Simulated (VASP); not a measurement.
Level of theory: HSE06 screened hybrid, VASP's PBE PAW potentials (set 64) (plane waves; VASP).

VASP ran on this input.

**INCAR**
```
! general
SYSTEM    =  La36FO53
PREC      =  Normal
ENCUT     =  400   ! plane-wave cut-off (eV)
LREAL     =  Auto   ! projection in real space or not
LASPH     =  .True.
ISYM      =  0

! electronic loop
EDIFF     =  1E-5
NELM      =  50
NELMIN    =  4
ALGO      =  Normal   ! blocked Davidson
LMAXMIX   =  6

! smearing
ISMEAR    =  0
SIGMA     =  0.05   ! width (eV)

! functional
GGA       =  PE   ! PBE
LHFCALC   =  .True.
AEXX      =  0.25
HFSCREEN  =  0.2   ! 1/Angstrom
PRECFOCK  =  Fast

! spin
ISPIN     =  2   ! spin-polarised
NUPDOWN   =  1

! ions
ISIF      =  0

! output
LWAVE     =  .False.
LCHARG    =  .False.
LORBIT    =  10
```

### KPOINTS
```
Automatic mesh
0
Gamma
1 1 1
0 0 0
```

File POSCAR:
```
La36FO53
12.3173450
  0.9596915658   0.0000000000   0.0000000000
 -0.4798457829   0.8311171932   0.0000000000
  0.0000000000   0.0000000000   0.9999999855
La O F
36 53 1
Cartesian
  0.1601123024   0.0921049486   0.3760794815
 -0.0001777667   0.1850450474   0.1236800769
  0.1600207265   0.0920262256   0.8759904047
  0.0003324802   0.1845573293   0.6244832577
 -0.0082352732   0.3644392196   0.3792139624
 -0.1603308968   0.4619752459   0.1234966318
 -0.0007676733   0.3690210642   0.8757065839
 -0.1602130860   0.4621231222   0.6245489795
 -0.1604479338   0.6468515435   0.3761569327
 -0.3196493578   0.7388447090   0.1237662591
 -0.1601042304   0.6466387538   0.8759348506
 -0.3197980215   0.7386941456   0.6238923424
  0.4797176131   0.0919164642   0.3757560116
  0.3198684434   0.1846861190   0.1239943532
  0.4798620964   0.0922898167   0.8763614900
  0.3194967041   0.1840528839   0.6246346453
  0.3277905133   0.3663169882   0.3788644733
  0.1609303686   0.4618562228   0.1143437603
  0.3206703857   0.3693340140   0.8755771665
  0.1599767554   0.4621850981   0.6254436170
  0.1602547214   0.6538620315   0.3783500870
 -0.0007275630   0.7391082022   0.1233305520
  0.1602451729   0.6471682536   0.8757939116
 -0.0003824335   0.7387042622   0.6243973737
  0.7993988587   0.0923121784   0.3757204177
  0.6399819846   0.1846430276   0.1237430752
  0.7996248760   0.0923105487   0.8763623164
  0.6399893570   0.1846113960   0.6246499505
  0.6403868977   0.3693977223   0.3758126159
  0.4794840720   0.4625892812   0.1237984562
  0.6398445452   0.3692684397   0.8763431365
  0.4800058412   0.4625217299   0.6248342805
  0.4790132832   0.6463908379   0.3757173297
  0.3195359851   0.7377215803   0.1240058605
  0.4796803728   0.6464586817   0.8759575537
  0.3200118904   0.7381028684   0.6243175897
  0.1592422424   0.0925620474   0.1769611234
 -0.0002899012   0.1853645168   0.3232339752
  0.9595530580   0.0001840280   0.0003134883
  0.1597545917   0.0924287996   0.6768147223
  0.0002110816   0.1845864819   0.8232004970
  0.9596113458   0.0001317193   0.4996026060
  0.0024922092   0.3722550311   0.1783634046
 -0.1590644136   0.4613573724   0.3239271228
 -0.1596450963   0.2771580368   0.0001828436
 -0.0003739325   0.3695897385   0.6769993471
 -0.1598879747   0.4618746510   0.8231064691
 -0.1588345081   0.2777149649   0.4988203823
 -0.1599270163   0.6459010294   0.1770291196
 -0.3204517088   0.7388559967   0.3233668428
 -0.3198086316   0.5540325071   0.9999833579
 -0.1597932371   0.6460661111   0.6767414492
 -0.3200700008   0.7387966216   0.8231534345
  0.6397680883   0.5539176290   0.4998006527
  0.4798069853   0.0928560066   0.1771307542
  0.3206258525   0.1864533560   0.3238791338
  0.3199334097   0.0001781381   0.9999610196
  0.4802230185   0.0928826251   0.6766003412
  0.3199740298   0.1850029874   0.8230611633
  0.3199392342   0.0001809457   0.4997444967
  0.3187987984   0.3699465776   0.1783479060
  0.1600098529   0.2778048737   0.0003199554
  0.3203724842   0.3688152857   0.6763365844
  0.1595773380   0.4615059652   0.8237295849
  0.1575131578   0.2784804348   0.4993342611
  0.1574109238   0.6431665839   0.1774191703
  0.0011192841   0.7384173516   0.3236234750
  0.0004052334   0.5536772201   0.9996582450
  0.1592934773   0.6469496808   0.6771677556
  0.0000876111   0.7386574918   0.8231597592
  0.0020995693   0.5538123738   0.4986097272
  0.8003354260   0.0918937683   0.1770324400
  0.6393461585   0.1846140933   0.3237119363
  0.1599561255   0.8309355829   0.0001321986
  0.7993674243   0.0924883242   0.6765804429
  0.6395372138   0.1847404247   0.8228505165
  0.1598369252   0.8299945025   0.4987480777
  0.6394499361   0.3695595370   0.1771728118
  0.4803874573   0.4601084537   0.3243147949
  0.4795891365   0.2770725407   0.0000488066
  0.6395073022   0.3690823612   0.6765713286
  0.4800440610   0.4613225946   0.8230660761
  0.4785241724   0.2778913313   0.4985582330
  0.4806365935   0.6474116580   0.1768615583
  0.3186905736   0.7400430739   0.3232953281
  0.3192778275   0.5537597067   0.9998465446
  0.4801356121   0.6465861701   0.6766575324
  0.3199989568   0.7391233618   0.8231907269
  0.3160912603   0.5554155790   0.4993810211
  0.1581537840   0.4597766308   0.3221190198
```

POTCAR, in this order: La O F (PBE.64 set). Program: vasp_gam. Read from the step before: WAVECAR. The INCAR's line for the spin-polarised start is left out here.

The run wrote:

### OSZICAR
```
       N       E                     dE             d eps       ncg     rms          rms(c)
DAV:   1    -0.877805717921E+03   -0.87781E+03   -0.51977E+01  2864   0.270E+01    0.432E+00
DAV:   2    -0.877692646873E+03    0.11307E+00   -0.32536E+00  3000   0.595E+00    0.280E+00
DAV:   3    -0.877393612790E+03    0.29903E+00   -0.14959E+00  3096   0.325E+00    0.181E+00
DAV:   4    -0.877413151740E+03   -0.19539E-01   -0.32017E-01  3288   0.139E+00    0.134E+00
DAV:   5    -0.877401347438E+03    0.11804E-01   -0.67178E-02  3328   0.699E-01    0.625E-01
DAV:   6    -0.877401378075E+03   -0.30637E-04   -0.17770E-02  3200   0.335E-01    0.349E-01
DAV:   7    -0.877400975817E+03    0.40226E-03   -0.45260E-03  3408   0.200E-01    0.240E-01
DAV:   8    -0.877400940870E+03    0.34947E-04   -0.17191E-03  3440   0.113E-01    0.162E-01
DAV:   9    -0.877400953847E+03   -0.12977E-04   -0.48757E-04  3096   0.692E-02    0.103E-01
DAV:  10    -0.877400970120E+03   -0.16273E-04   -0.14987E-04  2144   0.373E-02    0.645E-02
DAV:  11    -0.877400986180E+03   -0.16059E-04   -0.67892E-05  1840   0.249E-02    0.397E-02
DAV:  12    -0.877400995673E+03   -0.94937E-05   -0.17823E-05  1296   0.205E-02
   1 F= -.87740100E+03 E0= -.87740100E+03  d E =-.675996E-07  mag=     1.0000
```

### OUTCAR
```
------------------------ aborting loop because EDIFF is reached ----------------------------------------
  volume of cell :     1490.55
      direct lattice vectors                 reciprocal lattice vectors
    11.820852110  0.000000000  0.000000000     0.084596270  0.048841684  0.000000000
    -5.910426055 10.237157204  0.000000000     0.000000000  0.097683369  0.000000000
     0.000000000  0.000000000 12.317344821     0.000000000  0.000000000  0.081186328
 POSITION                                       TOTAL-FORCE (eV/Angst)
 -----------------------------------------------------------------------------------
      1.97216      1.13449      4.63230         0.009954     -0.029179     -0.166446
     -0.00219      2.27926      1.52341        -0.031391      0.077839      0.175205
      1.97103      1.13352     10.78988         0.019599     -0.006923     -0.068716
      0.00410      2.27326      7.69198        -0.028182     -0.027407      0.160442
     -0.10144      4.48892      4.67091        -0.015890     -0.035721     -0.081872
     -1.97485      5.69031      1.52115         0.109067     -0.092511      0.191118
     -0.00946      4.54536     10.78638        -0.042533     -0.023165     -0.187843
     -1.97340      5.69213      7.69279        -0.042860     -0.022889      0.177711
     -1.97629      7.96749      4.63325        -0.004231      0.059597     -0.172221
     -3.93723      9.10061      1.52447         0.002113      0.063392      0.170487
     -1.97206      7.96487     10.78919        -0.004087      0.019234     -0.085436
     -3.93906      9.09875      7.68470         0.000042      0.023625      0.064765
      5.90885      1.13217      4.62832        -0.039929      0.012628     -0.130270
      3.93993      2.27484      1.52728        -0.039702      0.008170      0.163514
      5.91063      1.13677     10.79445        -0.044626     -0.000864     -0.124327
      3.93535      2.26704      7.69384         0.020861     -0.030443      0.135198
      4.03751      4.51205      4.66660        -0.043079      0.037900     -0.111687
      1.98223      5.68884      1.40841         0.011578      0.024350      0.023553
      3.94981      4.54921     10.78479         0.006964      0.011088     -0.229806
      1.97049      5.69289      7.70380         0.051309      0.007482      0.022456
      1.97391      8.05384      4.66027         0.061495     -0.040455     -0.075180
     -0.00896      9.10385      1.51910         0.020132     -0.046377      0.209993
      1.97380      7.97139     10.78746         0.009911     -0.010537     -0.218616
     -0.00471      9.09888      7.69092        -0.039229      0.053280      0.155494
      9.84647      1.13704      4.62788         0.018892      0.054277     -0.159449
      7.88288      2.27431      1.52419         0.059804      0.033660      0.220059
      9.84926      1.13702     10.79446         0.029497      0.029209     -0.111997
      7.88297      2.27392      7.69403         0.017237      0.015323      0.150629
      7.88787      4.55000      4.62901        -0.000146     -0.040141     -0.135948
      5.90597      5.69787      1.52487        -0.102777     -0.003096      0.215089
      7.88119      4.54841     10.79422         0.025966     -0.003624     -0.103775
      5.91240      5.69704      7.69630        -0.020475     -0.003703      0.132167
      5.90017      7.96182      4.62784        -0.032670     -0.007921     -0.171079
      3.93583      9.08677      1.52742        -0.025597     -0.063691      0.187491
      5.90839      7.96265     10.78947        -0.019592     -0.007349     -0.087711
      3.94170      9.09147      7.68994         0.026361     -0.009387      0.157314
      1.96144      1.14012      2.17969        -0.044932      0.090439     -0.003070
     -0.00357      2.28320      3.98138         0.046449     -0.135062      0.038155
     11.81915      0.00227      0.00386        -0.009015     -0.001007     -0.046521
      1.96775      1.13848      8.33656        -0.058655      0.015941     -0.022601
      0.00260      2.27362     10.13964         0.046332     -0.078184      0.015940
     11.81986      0.00162      6.15378         0.006200     -0.005235      0.004387
      0.03070      4.58519      2.19696         0.127149      0.008668      0.039063
     -1.95925      5.68270      3.98992        -0.099957      0.135232      0.031195
     -1.96640      3.41385      0.00225         0.007524      0.005541     -0.004466
     -0.00461      4.55236      8.33883        -0.002431      0.034624     -0.036527
     -1.96940      5.68907     10.13849        -0.046130      0.083282      0.006821
     -1.95642      3.42071      6.14414         0.118461      0.073326     -0.123988
     -1.96988      7.95579      2.18053         0.055438     -0.100954     -0.015537
     -3.94711      9.10074      3.98302        -0.061421     -0.031333      0.070171
     -3.93919      6.82421     12.31714        -0.006554     -0.009479     -0.003863
     -1.96823      7.95782      8.33566         0.024957     -0.068199     -0.035531
     -3.94241      9.10001     10.13906        -0.051451     -0.024779     -0.003532
      7.88024      6.82279      6.15622         0.015060      0.021386      0.026109
      5.90995      1.14374      2.18178         0.074302      0.037466     -0.043164
      3.94926      2.29661      3.98933         0.030876     -0.010857      0.054700
      3.94073      0.00219     12.31686         0.012609     -0.004664     -0.028473
      5.91507      1.14407      8.33392         0.057143      0.022011     -0.047491
      3.94123      2.27875     10.13793         0.015148      0.008965      0.020071
      3.94080      0.00223      6.15553        -0.018577     -0.010925      0.005256
      3.92675      4.55676      2.19677        -0.125684     -0.125437      0.035096
      1.97090      3.42182      0.00394         0.007029      0.075116      0.009683
      3.94614      4.54283      8.33067         0.017956     -0.089754     -0.045716
      1.96557      5.68453     10.14616        -0.056115     -0.025751      0.123047
      1.94014      3.43014      6.15047         0.050866      0.074232     -0.088087
      1.93888      7.92210      2.18533        -0.068076      0.019712      0.067418
      0.01379      9.09534      3.98618        -0.012057      0.029005      0.035970
      0.00499      6.81983     12.31314         0.044754     -0.027890     -0.008597
      1.96207      7.96870      8.34091        -0.104686      0.073131     -0.016233
      0.00108      9.09830     10.13914         0.005636     -0.000107      0.021010
      0.02586      6.82150      6.14155         0.059605     -0.054439     -0.061280
      9.85801      1.13189      2.18057        -0.015895     -0.087964     -0.063221
      7.87505      2.27396      3.98727        -0.107433     -0.037844      0.045433
      1.97023     10.23492      0.00163        -0.001133     -0.014967     -0.004635
      9.84608      1.13921      8.33367         0.003293     -0.056911     -0.048377
      7.87740      2.27551     10.13533        -0.064643     -0.022617      0.042864
      1.96877     10.22333      6.14325         0.003334     -0.144244     -0.137503
      7.87633      4.55199      2.18230        -0.070848      0.052305     -0.065196
      5.91710      5.66731      3.99470         0.184930     -0.056032      0.046211
      5.90726      3.41280      0.00060        -0.008261      0.010414     -0.007954
      7.87703      4.54611      8.33356        -0.028355      0.017992     -0.047900
      5.91287      5.68227     10.13799         0.108718     -0.028344      0.029081
      5.89415      3.42288      6.14091        -0.118323      0.074300     -0.136058
      5.92017      7.97439      2.17846         0.065535      0.038155     -0.037117
      3.92542      9.11537      3.98214         0.048899      0.190566      0.044388
      3.93266      6.82085     12.31545        -0.050986     -0.030672      0.000863
      5.91400      7.96422      8.33462         0.069196      0.065292     -0.028275
      3.94154      9.10404     10.13952         0.042048      0.099824      0.023297
      3.89341      6.84125      6.15105        -0.013673     -0.103665     -0.071166
      1.94803      5.66323      3.96765        -0.027945      0.004720      0.155541
 -----------------------------------------------------------------------------------
    total drift:                                0.003745     -0.000183      0.058167
  FREE ENERGIE OF THE ION-ELECTRON SYSTEM (eV)
  ---------------------------------------------------
  free  energy   TOTEN  =      -877.4009956732 eV

  energy  without entropy=     -877.4009956056  energy(sigma->0) =     -877.40099564

  exchange ACFDT corr.  =         0.00000000  see jH, gK, PRB 81, 115126

 total charge

...
```
(Selected blocks of OUTCAR.)

This is a single-point run: the electronic loop converged, the ions were held fixed, and forces of up to 0.24 eV/Å remain.  The supercell is sampled at Γ alone, which is coarse: total energies, pressure and levels can be off, energies of defects by several tenths of an eV. The run has a spin-polarised start.

The cell is a supercell of La2O3 (P-3m1) with a neutral defect, F in place of one O (F_O2). The cell's shape comes from a PBE relaxation.
